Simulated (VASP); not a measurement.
Here is the system:

```yaml
crystal:
  lattice:
    - [0.00000, 2.43108, 2.43108]
    - [2.43108, 0.00000, 2.43108]
    - [2.43108, 2.43108, 0.00000]
  atoms:
    - { symbol: Se, position: [0.00000, 0.00000, 0.00000] }
    - { symbol: H, position: [0.25000, 0.25000, 0.25000] }
    - { symbol: H, position: [0.75000, 0.75000, 0.75000] }
```

Calculation: r2SCAN meta-GGA with spin-orbit coupling, VASP's PBE PAW potentials (set 64) (plane waves; VASP). Run with 400 eV cut-off, 10×10×10 Γ-centred mesh, Gaussian smearing of 0.050 eV, potentials Se H.

The job: H$_{2}$Se (space group Fm-3m), 3 atoms, r2SCAN+SOC, static run, 400 eV, 10×10×10 Γ-centred mesh. Roughly how much core time does it take on a busy server core?

About 7 core-minutes (one run on a shared machine, a rough figure). It had 47 irreducible k-points, 16 bands, up to 1088 plane waves and 17 electronic steps. The run also computed bands along high-symmetry lines.

The starting cell comes from an H2Se entry (Fm-3m) of the Crystallography Open Database. It was relaxed first, which changed the volume by -47 %. With hydrogen in the tetrahedral holes of the face-centred cubic selenium lattice, the cell holds no H2Se molecules, so it is a hypothetical dense metal and not the real molecular crystal.
